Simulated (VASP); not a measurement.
A cell of NaF (rock salt) near equilibrium:

```
CELL_PARAMETERS angstrom
      0.00000     2.34605     2.34605
      2.34605     0.00000     2.34605
      2.34605     2.34605     0.00000
ATOMIC_POSITIONS crystal
  Na 0.00000 0.00000 0.00000
  F  0.50000 0.50000 0.50000
```

Method: PBE GGA, VASP's PBE PAW potentials (set 64) (plane waves; VASP).

```
run               ΔE (meV/atom)    σxx    σyy    σzz  largest shear component, with its sign (GPa)  gap (eV)
----------------  -------------  -----  -----  -----  --------------------------------------------  --------
as it is                    0.0   0.04   0.04   0.04                                          0.00      6.10
after one change            2.3  -1.99  -0.81  -1.99                                          0.00      5.90
```
Stress is in GPa, positive when the cell is compressed; gaps are those on the k-mesh, and 0.00 means metallic.

Problem. What was changed between the two runs?
(A) biaxial strain of -2.0 % in the yz plane
(B) isotropic strain of -3.0 %
(C) biaxial strain of +2.0 % in the xz plane
(D) uniaxial strain of +3.0 % along z

Solution. C, biaxial strain of +2.0 % in the xz plane

The compound is NaF in the rock salt structure.
